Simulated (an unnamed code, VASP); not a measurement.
# Cross-check of GaSb between VASP and the unnamed code, part 2 of 3

One calculation is typed for both programs; each brings its own data sets. How far apart do they land? The cell is taken from a series of runs on this material, whose earlier steps may have relaxed, scaled, displaced or heated it; both programs get it as it stands.

VASP 6.6.1 and the unnamed code.

So far: Set-up; VASP: zone-centre phonons, LDA, pair 1.

## (3) the unnamed code: zone-centre phonons, LDA, pair 1

Level of this step: the unnamed code beside VASP: Kohn-Sham DFT, plane waves, LDA (unnamed code).

The unnamed code runs on its PAW soft_1 files.

The same cell, functional (in two slightly different forms) and mesh now go to the unnamed code, which takes its cutoff from its data sets.

Contents of input.yaml:

```yaml
crystal:
  lattice:
    - [4.2686047967, 0.0, 0.0]
    - [-2.1343023983, 3.8076217984, 0.0]
    - [0.0, 0.0, 25.2]
  atoms:
    - { symbol: Ga, position: [0.3348894109, 0.6697788218, 0.4091335297] }
    - { symbol: Sb, position: [0.6651105891, 0.3302211782, 0.384517264] }
  periodic: [true, true, false]
kpoints:
  mp_grid: { grid: [9, 9, 1] }
hamiltonian:
  xc: lda
  pseudopotentials: { kind: paw, paw: { folder: soft_1 }, xc_functional: pbe }
scf:
  occupations: { method: fixed }
output:
  eigenvalues: true
phonons:
  method: dfpt
```

On the command line:

```console
$ dft run input.yaml --threads 4 --pin off --max-ram 16384MiB --backend cpu --events-out ev --progress --plain --runs-dir out
```

Numbers of over 12 decimals in the logs are rounded to 6 here.

The log of the run:

```text
zone centre: on kpoints.mp_grid the ground state, and the responses unless they are solved on pairs of k-points, stand on 25 of the mesh's 81 k-points, reduced under 2 symmetry operations, with k and −k counted as one. Each operation leaves every solved displacement unchanged or reverses it
Engine: dft, aarch64-unknown-linux-gnu
Pseudopotentials: kind: paw
Pseudopotential: Ga, paw, valence charge 13, recommended cutoff 420 eV (normal), soft_1/Ga.paw
Pseudopotential: Sb, paw, valence charge 15, recommended cutoff 420 eV (normal), soft_1/Sb.paw
Functional definition: SPW92
  exchange = slater_x
  correlation = pw_c
Crystal: 2 atoms, lattice volume = 409.581 Å³
Basis set: ecut = 420 eV, 8035 PW (Γ), exchange–correlation on 60×60×360 points (8 copies of the dense FFT grid, shifted against one another)
Bands: 18, of which v1, the nominal top of the filled ones, is band 14 counted from 1 (13 counted from 0)
Symmetry: 2 space group operations
k-points: 25 of 81 (time reversal used)
Non-local potential: Ga, projectors of the file, l = 0: 2, l = 1: 2, l = 2: 3, l = 3: 1
Non-local potential: Sb, projectors of the file, l = 0: 2, l = 1: 2, l = 2: 2, l = 3: 1
PAW form: soft (Blöchl's): semilocal exchange-correlation on the pseudo side does not see the compensation charge
PAW frozen core: Ga, regenerated for the run's functional, and the local potential with it (the file was generated under x = pbe(κ = 0.804, μ = 0.219515), c = pbe(β = 0.066725))
PAW frozen core: Sb, regenerated for the run's functional, and the local potential with it (the file was generated under x = pbe(κ = 0.804, μ = 0.219515), c = pbe(β = 0.066725))
PAW one-centre angular grid: Ga, 590 points (default); XC on 64 Gauss nodes
PAW one-centre angular grid: Sb, 590 points (default); XC on 64 Gauss nodes
Initial density: superposition of atomic densities (neutral atoms: chi_scale 0, normalization atom)
Initial wavefunctions: pseudopotential atomic-orbital guess
Functional: x = slater, c = lda
iter 1 solved again at ethr=2.16e-3 eV; its pass at ethr=3.10e-3 eV (dr2=6.05e-1 eV) is discarded
SCF iter   1: F=—  HF=-10042.248544 eV  |F-HF|=—  |Δ(HF+E_count)|=         —  Δρ=1.02e-2  dr2=6.05e-1  ethr=2.16e-3  ⟨swp⟩=1.4  Hψ=2887  notcnv=0  defer=44
preconditioner: auto → Resta (q_TF=auto, 1.745 Å⁻¹)  ε∞=1.3  [insulator: Δε(μ)=0.620 eV  Ē_g=13.812 eV  n_scr=34 (ndim 8)  ℏωp=7.8 eV  f_vac=0.785  ε∞_Penn≈1.3  vacuum switching on, ρ_ref=1.4e-2 e/Å³]
SCF iter   2: F=—  HF=-10042.103172 eV  |F-HF|=—  |Δ(HF+E_count)|=   1.45e-1  Δρ=5.12e-3  dr2=1.89e-1  ethr=2.16e-3  ⟨swp⟩=4.3  Hψ=879  notcnv=0  defer=50
SCF iter   3: F=—  HF=-10042.095266 eV  |F-HF|=—  |Δ(HF+E_count)|=   7.91e-3  Δρ=2.97e-3  dr2=1.70e-1  ethr=6.74e-4  ⟨swp⟩=4.9  Hψ=1078  notcnv=0  defer=50
SCF iter   4: F=—  HF=-10042.064499 eV  |F-HF|=—  |Δ(HF+E_count)|=   3.08e-2  Δρ=7.54e-4  dr2=1.83e-3  ethr=6.09e-4  ⟨swp⟩=3.6  Hψ=794  notcnv=0  defer=50
SCF iter   5: F=—  HF=-10042.064180 eV  |F-HF|=—  |Δ(HF+E_count)|=   3.19e-4  Δρ=4.02e-4  dr2=2.90e-4  ethr=6.54e-6  ⟨swp⟩=4.0  Hψ=1162  notcnv=0  defer=50
SCF iter   6: F=—  HF=-10042.064173 eV  |F-HF|=—  |Δ(HF+E_count)|=   7.30e-6  Δρ=4.43e-5  dr2=7.85e-6  ethr=1.03e-6  ⟨swp⟩=2.1  Hψ=714  notcnv=0  defer=50
SCF iter   7: F=—  HF=-10042.064166 eV  |F-HF|=—  |Δ(HF+E_count)|=   6.22e-6  Δρ=1.15e-5  dr2=4.27e-7  ethr=2.80e-8  ⟨swp⟩=3.0  Hψ=952  notcnv=0  defer=50
SCF iter   8: F=—  HF=-10042.064153 eV  |F-HF|=—  |Δ(HF+E_count)|=   1.37e-5  Δρ=2.99e-6  dr2=2.59e-8  ethr=1.52e-9  ⟨swp⟩=2.2  Hψ=814  notcnv=0  defer=50
SCF iter   9: F=—  HF=-10042.064153 eV  |F-HF|=—  |Δ(HF+E_count)|=   1.24e-8  Δρ=5.02e-7  dr2=9.62e-10  ethr=9.26e-11  ⟨swp⟩=3.0  Hψ=916  notcnv=0  defer=50
SCF iter  10: F=-10042.064153 eV  HF=-10042.064153 eV  |F-HF|=1.78e-10  |Δ(HF+E_count)|=   2.12e-9  Δρ=1.25e-7  dr2=5.59e-11  ethr=1.00e-12  ⟨swp⟩=21.1  Hψ=4370  notcnv=0
SCF 1 converged in 10 iterations: F = -10042.064153 eV  dr2 = 5.59e-11
  greatest PAW one-centre occupation: 0.996 electrons in one spin orbital (limit 2), on the Sb atom at site 1 (counted from 0), in its partial waves of l = 2
DFPT response loops at Γ: preconditioner auto → none (the input reference at scf.mixing.eps_inf says where Resta's filter doesn't serve); β = 0.50; Broyden in place of MSR1
SCF converged after 10 iterations
Free energy (F): -10042.064153 eV
Harris-Foulkes:  -10042.064153 eV  (|F-HF|=1.78e-10)
Internal energy: -10042.064153 eV  (E = F + TS)
E sigma→0 (E₀):  -10042.064153 eV
Fermi energy:    -5.177074 eV
--- Per-component energies (eV) ---
  E_band       = -604.488173
  E_kinetic    = 275.320183
  E_local      = -27713.483672  (includes V_loc(G=0)·N_el)
  E_nonlocal   = 300.920701
  E_hartree    = 13721.954709
  E_xc         = -160.109280
  E_vxc        = -145.655996  (∫ρ·V_xc dr)
  E_paw        = -6308.440910  (= ΣΔE_a)
  E_vpaw       = -765.498605  (= ΣTr[D̂ρ^β])
  E_aug_tail   = -0.000077  (compensation charges beyond the density's cutoff)
  E_ewald      = 9839.486901
  E_core_change = 2.287292  (= ΣΔE_core)
  E_smearing   = -0.000000  (= −TS)
  E_closure    = -0.000000  (closes the sum)
  Σ components = -10042.064153   (vs F -10042.064153, Δ=0.00e0)
--- Band table (eV; the first three rows and the last of 25) ---
  k-point 0: bands = [... 10 lower, -15.3363, -7.6454, -5.4244, -5.1860, -4.5188, -2.0514 (-2.0514°), -1.0351, -0.9431]
  k-point 1: bands = [... 10 lower, -15.2289, -7.8268, -6.4205, -5.4061, -3.3946, -1.9977 (-1.9977°), -1.1492, -0.5166]
  k-point 2: bands = [... 10 lower, -14.9173, -8.8584, -6.6507, -5.8537, -2.9313, -2.0469, -0.5996, 0.1958]
  k-point 24: bands = [... 10 lower, -14.1107, -10.4233, -7.4501, -5.8890, -3.0952, -1.2469, -0.5014, 0.3866]
  ° read free of the cell's end (the report's vacuum.weakly_bound_levels)
--- Phonons (Γ-DFPT): 6 representative perturbations + reference, on 25 of 81 k-points (Σ response iterations 20) ---
  k mesh reduced under 2 symmetry operations, with k and −k counted as one. Each operation leaves every solved displacement unchanged or reverses it
  ASR residual: 1.810e-4 → 0.000e0 eV/Å²; symmetrization residual: 2.732e-5 eV/Å²
  ASR residual per site (eV/Å²): 1.44e-4 1.81e-4
  Γ frequencies (cm⁻¹): 0.00 0.00 0.00 122.47 231.55 234.90
  non-analytic LO–TO correction: not included (Born effective charges unavailable; polar crystals: no LO–TO splitting at Γ)
```

Run time: 33 s. Hardware: 4 threads of Arm Neoverse V1, shared host; peak memory 1 GiB.

Reading the cycles: dr2 is the Hartree energy of the density residual (eV), the measure of convergence; HF is the Harris–Foulkes estimate of the energy, which meets the free energy F at convergence.

## (4) Differences

Known differences besides the potentials themselves: fixed occupations in the unnamed code, narrow Gaussian smearing in VASP; the unnamed code cuts the interaction across the vacuum, VASP repeats the sheet without a dipole correction; the data sets hold 28 valence electrons in the unnamed code (on its PAW soft_1 files) and 18 in VASP; the cutoff is 420 eV in the unnamed code and 500 eV in VASP; VASP's log shows a relativistic correction to its local exchange, the unnamed code's none. Total energies have different zeros and are not compared.

Compared:

| quantity | unnamed code | VASP | difference |
| --- | --- | --- | --- |
| optical mode 1 (cm⁻¹) | 122.5 | 120.3 | +1.80 % |
| optical mode 2 (cm⁻¹) | 231.6 | 234.0 | -1.06 % |
| optical mode 3 (cm⁻¹) | 234.9 | 237.4 | -1.05 % |

Modes are paired by rising frequency, not by their patterns, so a pair may set unlike modes beside each other; they are those without the splitting of longitudinal modes. Where the cell holds vacuum, a pressure given here is an average over it and none of the material.

## (5) VASP: zone-centre phonons, LDA, pair 2

Second derivatives magnify differences that forces hide, and they need a tight electronic threshold.

Contents of INCAR:

```
SYSTEM = GaSb
PREC = Accurate
ENCUT = 500
EDIFF = 1E-08
NELM = 120
ISMEAR = 0
SIGMA = 0.01
LREAL = .FALSE.
ALGO = Normal
GGA = PW92
NBANDS = 15
LORBIT = 11
LWAVE = .FALSE.
LCHARG = .FALSE.
ISIF = 2
IBRION = 8
LASPH = .TRUE.
GGA_COMPAT = .FALSE.
EFERMI = MIDGAP
NELMDL = -8
KPAR = 2
```

Contents of POSCAR:

```
GaSb
1.0
    4.4393489886      0.0000000000      0.0000000000
   -2.2196744943      3.6967201926      0.0000000000
    0.0000000000      0.0000000000     25.2000000000
Ga Sb
1 1
Direct
    0.3311616729      0.6623233458      0.4089556235
    0.6688383271      0.3376766542      0.3846951702
```

Contents of KPOINTS:

```
Automatic mesh
0
Gamma
9 9 1
0 0 0
```

The projector-augmented-wave data sets are Ga_d and Sb (LDA family, release 64).

On the command line:

```console
$ mpirun -np 2 vasp_std
```

The log of the run:

```text
[banner, memory and clock lines left out]
running    2 mpi-ranks, on    1 nodes
[...]
[... a notice as in an earlier step ...]

 LDA part: xc-table for (Slater(with rela. corr.)+PW92), standard interpolation
 POSCAR, INCAR and KPOINTS ok, starting setup
[...]
entering main loop
       N       E                     dE             d eps       ncg     rms          rms(c)
DAV:   1     0.702192909693E+02    0.70219E+02   -0.66565E+03   942   0.798E+02
DAV:   2    -0.167469248814E+01   -0.71894E+02   -0.69588E+02   918   0.166E+02
DAV:   3    -0.756211635388E+01   -0.58874E+01   -0.58610E+01   946   0.498E+01
DAV:   4    -0.777169506798E+01   -0.20958E+00   -0.20939E+00  1061   0.110E+01
[...]
DAV:  26    -0.759063224553E+01   -0.52692E-07   -0.13508E-10   690   0.732E-05    0.109E-05
DAV:  27    -0.759063227216E+01   -0.26625E-07    0.19299E-10   704   0.541E-05    0.595E-06
DAV:  28    -0.759063227521E+01   -0.30586E-08    0.48489E-10   823   0.300E-05
   1 F= -.75906323E+01 E0= -.75906323E+01  d E =0.000000E+00
[...]
RMM:   8    -0.263430461354E-01   -0.23962E-06   -0.31254E-08  1564   0.116E-03    0.704E-05
RMM:   9    -0.263432263496E-01   -0.18021E-06   -0.27515E-08  1646   0.470E-04    0.342E-05
RMM:  10    -0.263432168182E-01    0.95314E-08   -0.70248E-09  1523   0.209E-04    0.154E-05
 first order change of Fermi-energy  -0.68128E-02
 force on displaced ion       2 direction 2 :  -0.000  -8.925   0.104
 Linear response progress:
  Degree of freedom:   6/  6
       N       E                     dE             d eps       ncg     rms          rms(c)
RMM:   1    -0.432079731338E-01   -0.43208E-01    0.29648E-02  1426   0.118E+00
RMM:   2    -0.433099040522E-01   -0.10193E-03   -0.24264E-03  1436   0.277E-01    0.411E-02
RMM:   3    -0.432770070078E-01    0.32897E-04   -0.17366E-04  1537   0.844E-02    0.201E-02
RMM:   4    -0.432401753869E-01    0.36832E-04   -0.34142E-05  1553   0.371E-02    0.721E-03
[...]
RMM:  13    -0.432206820643E-01   -0.28812E-07   -0.15067E-08  1454   0.277E-04    0.379E-05
RMM:  14    -0.432207292899E-01   -0.47226E-07   -0.12415E-08  1585   0.180E-04    0.164E-05
RMM:  15    -0.432207203262E-01    0.89637E-08   -0.11669E-09  1523   0.554E-05    0.955E-06
 first order change of Fermi-energy  -0.12192E+01
 force on displaced ion       2 direction 3 :  -0.000   0.109  -2.333
 Linear response finished
```

OUTCAR, selected parts (step 5):

```text
  Total       -1.5433395     -0.5235402      0.0031189      0.0000000     -0.0007497      0.0000000
  in kB       -5.9790978     -2.0282626      0.0120829      0.0000000     -0.0029045      0.0000000
  external PRESSURE =      -2.6650925 kB  Pullay stress =       0.0000000 kB

 POSITION                                       TOTAL-FORCE (eV/Angst)
 -----------------------------------------------------------------------------------
      0.00000      2.44842     10.30568        -0.000000     -0.001625      0.009171
      2.21967      1.24830      9.69432         0.000000      0.001625     -0.009171
 -----------------------------------------------------------------------------------
    total drift:                               -0.000000     -0.000001      0.000087

[... 1 part as in an earlier step ...]

[... 1 further part left out ...]
```

## (6) the unnamed code: zone-centre phonons, LDA, pair 2

The same cell, functional (in two slightly different forms) and mesh now go to the unnamed code, which takes its cutoff from its data sets.

The cell is taken from a series of runs on this material, whose earlier steps may have relaxed, scaled, displaced or heated it; both programs get it as it stands.

input.yaml, the sections that differ from step 3:

```yaml
crystal:
  lattice:
    - [4.4393489886, 0.0, 0.0]
    - [-2.2196744943, 3.6967201926, 0.0]
    - [0.0, 0.0, 25.2]
  atoms:
    - { symbol: Ga, position: [0.3311616729, 0.6623233458, 0.4089556235] }
    - { symbol: Sb, position: [0.6688383271, 0.3376766542, 0.3846951702] }
  periodic: [true, true, false]
# kpoints, hamiltonian, scf, output, phonons: as in step 3
```

On the command line:

```console
$ dft run input.yaml --threads 4 --pin off --max-ram 16384MiB --backend cpu --events-out ev --progress --plain --runs-dir out
```

The log of the run:

```text
[...]
Crystal: 2 atoms, lattice volume = 413.558 Å³
Basis set: ecut = 420 eV, 8107 PW (Γ), exchange–correlation on 60×60×360 points (8 copies of the dense FFT grid, shifted against one another)
Bands: 18, of which v1, the nominal top of the filled ones, is band 14 counted from 1 (13 counted from 0)
Symmetry: 2 space group operations
k-points: 25 of 81 (time reversal used)
[...]
k-point 2: bands = [... 10 lower, -14.8546, -8.7276, -6.5798, -6.2039, -3.3599, -1.9982, -0.4967, 0.2509]
  k-point 24: bands = [... 10 lower, -14.1792, -10.4265, -7.3824, -5.9284, -3.0875, -0.8724, -0.2299, 0.3910]
  ° read free of the cell's end (the report's vacuum.weakly_bound_levels)
[...]
ASR residual: 2.189e-4 → 0.000e0 eV/Å²; symmetrization residual: 1.762e-5 eV/Å²
  ASR residual per site (eV/Å²): 2.19e-4 1.58e-4
  Γ frequencies (cm⁻¹): 0.00 0.00 0.00 121.36 226.09 232.01
[...]
[key lines of the parts left out:]
SCF converged after 10 iterations
Free energy (F): -10042.050658 eV
Fermi energy:    -5.177826 eV
```

It took 34 s on 4 threads of Arm Neoverse V1, shared host; peak memory 1.1 GiB.

## (7) Side by side

What differs besides the data sets and the points named for the pairs above, as far as they apply: the data sets hold 28 valence electrons in the unnamed code (on its PAW soft_1 files) and 18 in VASP. Total energies have different zeros and are not compared.

Both answers:

| quantity | unnamed code | VASP | difference |
| --- | --- | --- | --- |
| optical mode 1 (cm⁻¹) | 121.4 | 118.9 | +2.06 % |
| optical mode 2 (cm⁻¹) | 226.1 | 228.3 | -0.98 % |
| optical mode 3 (cm⁻¹) | 232.0 | 234.3 | -0.99 % |

Modes are paired by rising frequency, not by their patterns, so a pair may set unlike modes beside each other; they are those without the splitting of longitudinal modes. Where the cell holds vacuum, a pressure given here is an average over it and none of the material.

(Part 2 of 3 ends here.)

[Lines on the potential files, build, host, timing and source positions are cut from VASP's logs without a mark.]

[Logs are printed without paths, hosts, clocks, repeated set-up lines and the standing remarks that a program may print on its own settings, such as how far it seeks lower states.]

[Hosts, paths, dates, database ids (printed as entryN), source tags and the programs' standing remarks are cut or masked in the printed files.]

[VASP runs that did not converge can be left out without a line of their own.]
